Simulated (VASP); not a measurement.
Data:

```xyz
3
Lattice="0.0000 2.8311 2.8421 2.9406 0.0000 2.8421 2.9406 2.8311 0.0000" Properties=species:S:1:pos:R:3 pbc="T T T"
Li     1.4703     1.4155     1.4211
Li     4.4110     4.2466     4.2632
S      0.0412     0.0000     0.0000
```

The numbers are results of PBE GGA, VASP's PBE PAW potentials (set 64) (plane waves; VASP), not measurements. Run with 520 eV cut-off, 6×6×6 Γ-centred mesh, Gaussian smearing of 0.050 eV, potentials Li_sv S.

Task: Give the force on each atom (eV/Å).

Result: 
```csv
atom,Fx,Fy,Fz
Li1,0.070,0.000,0.000
Li2,0.070,0.000,0.000
S3,-0.141,0.000,0.000
```

Task: Give the stress tensor in GPa (positive for a compressed cell).

Result: 
```
-2.39   0.00   0.00
 0.00   0.12   0.00
 0.00   0.00  -0.12
```
The pressure is its mean diagonal, -0.80 GPa.

The compound is Li2S in the antifluorite structure. The cell was not relaxed at this level, atoms are displaced from their ideal sites.
